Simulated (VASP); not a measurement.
Write the native input for VASP 6.6.1 that does the following.

| Quantity | Value |
| --- | --- |
| Task | relaxation of cell and atoms |
| Functional | PBEsol |
| Potentials or basis | VASP PAW PBE potentials, release 64 (Mg, Si, Sb) |
| Cutoff | 600 eV |
| k mesh | 6 × 6 × 6 |
| Occupations | fermi-dirac, width 0.02 eV |
| Spin | no spin polarisation |
| Dipole correction | no |
| Further INCAR settings | ALGO = Normal; EDIFF = 1e-07; IBRION = 2; EDIFFG = -0.005; NSW = 80; ISIF = 3 |

The structure of MgSiSb2 lies in POSCAR:

```
MgSiSb2
1.0
    2.2139329217      1.2782147683      7.4217788745
   -2.2139329217      1.2782147683      7.4217788745
    0.0000000000     -2.5564295367      7.4217788745
Mg Si Sb
1 1 2
Direct
    1.0038477237      0.0038477237      0.0038477237
    0.4935087922      0.4935087922      0.4935087922
    0.3797149337      0.3797149337      0.3797149337
    0.8729285504      0.8729285504      0.8729285504
```

One way to write it, as run:

INCAR

```
ALGO = Normal ; EDIFF = 1E-7
EDIFFG = -0.005 ; ENCUT = 600
GGA = PS ; GGA_COMPAT = False
IBRION = 2 ; ISIF = 3
ISMEAR = -1 ; LASPH = True
LCHARG = False ; LREAL = False
LWAVE = False ; NELM = 120
NELMIN = 4 ; NSW = 80
PREC = Accurate ; SIGMA = 0.02
```

KPOINTS

```
k-points
0
Gamma
  6 6 6
```

Potentials or basis: VASP PAW PBE potentials, release 64 (Mg, Si, Sb).

The run is started by

```sh
$ cat potpaw_PBE.64/Mg/POTCAR potpaw_PBE.64/Si/POTCAR potpaw_PBE.64/Sb/POTCAR > POTCAR
$ mpirun -np 1 vasp_std > vasp.out
```

It gave:

```
Relaxed volume                        : 30.42 Å³/atom
Relaxed cell                          : a = 7.817 Å, b = 7.817 Å, c = 7.817 Å, α = 32.36°, β = 32.36°, γ = 32.36°
Space group after relaxing (to 0.1 Å) : R3m (No. 160)
Energy gained by relaxing             : 5.1 meV/atom
Ionic steps                           : 14
Pressure after relaxing               : 0.0 GPa
Band gap on the k mesh                : zero (bands 8 and 9 overlap by 0.58 eV)
```

Caveat: the PAW data sets were made with another functional, which shifts forces and pressure a little; spin-orbit coupling is left out, which moves the levels of the heavy elements.

Wall time 9.2 min on 1 thread of Intel(R) Xeon(R) 6975P-C (Granite Rapids) (shared host), peak memory 0.68 GiB.
